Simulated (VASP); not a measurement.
Method: PBEsol GGA, VASP's PBE PAW potentials (set 64) (plane waves; VASP).

VASP input:

INCAR:
```
# general
SYSTEM   = Li2SiS3
PREC     = Accurate
ENCUT    = 520
LREAL    = .False.   # projection in real space or not
LASPH    = .True.   # aspherical one-centre terms

# electronic loop
EDIFF    = 1E-7   # SCF stop (eV)
NELM     = 100   # most electronic steps
ALGO     = Normal   # blocked Davidson

# smearing
ISMEAR   = 0   # Gaussian
SIGMA    = 0.01   # width (eV)

# functional
GGA      = PS   # PBEsol

# ions
ISIF     = 2

# output
LWAVE    = .False.
LCHARG   = .False.

# other
LCALCPOL = .True.
DIPOL    = 0.123 0.137 0.151
```

**KPOINTS**
```
Automatic mesh
0
G
5 5 4
0 0 0
```

POSCAR:
```
Li2SiS3
1.0
  5.7903105194  -3.3704578840   0.0000000000
  5.7903105194   3.3704578840   0.0000000000
  0.0000000000   0.0000000000   5.9161786340
Li Si S
4 2 6
Cartesian
  3.8768534292   1.0422802518  -0.1248486202
  7.7037676096  -1.0422802518   2.8332406968
  7.7037676096   1.0422802518  -0.1248486202
  3.8768534292  -1.0422802518   2.8332406968
  5.7903105194  -2.2602240290   5.7650575625
  5.7903105194   2.2602240290   2.8069682455
  4.0246714118   1.2955993715   2.5462509736
  7.5559496270  -1.2955993715   5.5043402906
  7.5559496270   1.2955993715   2.5462509736
  4.0246714118  -1.2955993715   5.5043402906
  5.7903105194  -2.4222439732   2.4361283829
  5.7903105194   2.4222439732   5.3942176999
```

POTCAR, in this order: Li_sv Si S (PBE.64 set). Program: vasp_std.

Output of the run:

OSZICAR:
```
       N       E                     dE             d eps       ncg     rms          rms(c)
DAV:   1     0.366042727814E+03    0.36604E+03   -0.23504E+04  1890   0.149E+03
DAV:   2    -0.131620418144E+02   -0.37920E+03   -0.36650E+03  2414   0.316E+02
DAV:   3    -0.547625577359E+02   -0.41601E+02   -0.41456E+02  2721   0.933E+01
DAV:   4    -0.588984133420E+02   -0.41359E+01   -0.41249E+01  3492   0.278E+01
DAV:   5    -0.594563403160E+02   -0.55793E+00   -0.55787E+00  2876   0.644E+00    0.157E+01
DAV:   6    -0.577450145048E+02    0.17113E+01   -0.34185E+00  2244   0.697E+00    0.115E+01
DAV:   7    -0.575713651649E+02    0.17365E+00   -0.13299E+00  2444   0.423E+00    0.388E+00
DAV:   8    -0.575641084705E+02    0.72567E-02   -0.18657E-01  2302   0.187E+00    0.131E+00
DAV:   9    -0.575674798742E+02   -0.33714E-02   -0.26940E-02  2564   0.745E-01    0.440E-01
DAV:  10    -0.575682275768E+02   -0.74770E-03   -0.25518E-03  2886   0.236E-01    0.255E-01
DAV:  11    -0.575689139646E+02   -0.68639E-03   -0.81319E-04  2284   0.137E-01    0.659E-02
DAV:  12    -0.575689442014E+02   -0.30237E-04   -0.82161E-05  2806   0.415E-02    0.400E-02
DAV:  13    -0.575689754598E+02   -0.31258E-04   -0.75426E-05  2228   0.366E-02    0.179E-02
DAV:  14    -0.575689758214E+02   -0.36158E-06   -0.59931E-06  2612   0.126E-02    0.148E-02
DAV:  15    -0.575689771026E+02   -0.12812E-05   -0.25463E-06  2244   0.675E-03    0.535E-03
DAV:  16    -0.575689771891E+02   -0.86470E-07   -0.27318E-07  2212   0.256E-03
   1 F= -.57568977E+02 E0= -.57568977E+02  d E =-.584957E-14
```

**OUTCAR**
```
------------------------ aborting loop because EDIFF is reached ----------------------------------------
  FORCE on cell =-STRESS in cart. coord.  units (eV):
  Direction    XX          YY          ZZ          XY          YZ          ZX
  --------------------------------------------------------------------------------------
  Total        5.6523605      4.3587224     -4.5135788      0.0000000      0.0000000      0.0000000
  in kB       39.2173639     30.2418083    -31.3162377      0.0000000      0.0000000      0.0000000
  external PRESSURE =      12.7143115 kB  Pullay stress =       0.0000000 kB
  volume of cell :      230.92
      direct lattice vectors                 reciprocal lattice vectors
     5.790310519 -3.370457884  0.000000000     0.086351155 -0.148347796  0.000000000
     5.790310519  3.370457884  0.000000000     0.086351155  0.148347796  0.000000000
     0.000000000  0.000000000  5.916178634     0.000000000  0.000000000  0.169028027
 POSITION                                       TOTAL-FORCE (eV/Angst)
 -----------------------------------------------------------------------------------
      3.87685      1.04228      5.79133         0.014496      0.050786      0.240530
      7.70377     -1.04228      2.83324        -0.014496     -0.050786      0.240530
      7.70377      1.04228      5.79133        -0.014496      0.050786      0.240530
      3.87685     -1.04228      2.83324         0.014496     -0.050786      0.240530
      5.79031     -2.26022      5.76506        -0.000000     -0.383357      1.413214
      5.79031      2.26022      2.80697        -0.000000      0.383357      1.413214
      4.02467      1.29560      2.54625        -0.475193     -0.333973     -0.369349
      7.55595     -1.29560      5.50434         0.475193      0.333973     -0.369349
      7.55595      1.29560      2.54625         0.475193     -0.333973     -0.369349
      4.02467     -1.29560      5.50434        -0.475193      0.333973     -0.369349
      5.79031     -2.42224      2.43613        -0.000000      0.283776     -1.155576
      5.79031      2.42224      5.39422        -0.000000     -0.283776     -1.155576
 -----------------------------------------------------------------------------------
    total drift:                                0.000001     -0.000000     -0.000628
  FREE ENERGIE OF THE ION-ELECTRON SYSTEM (eV)
  ---------------------------------------------------
  free  energy   TOTEN  =       -57.5689771891 eV

  energy  without entropy=      -57.5689771891  energy(sigma->0) =      -57.56897719

            Ionic dipole moment: p[ion]=(    19.91867    -2.64244    13.94449 ) |e| Angst

 Total electronic dipole moment: p[elc]=(     0.00000    -0.00000    -0.83016 ) |e| Angst
```
(Selected blocks of OUTCAR.)

The structure comes from a computed database's Li2SiS3 entry (Cmc2_1); how it stands against other phases isn't given here. The geometry run here isn't the relaxed one: it is a point on a polarization path, with the atoms moved halfway from the polar structure towards a centrosymmetric one, hence the large forces.
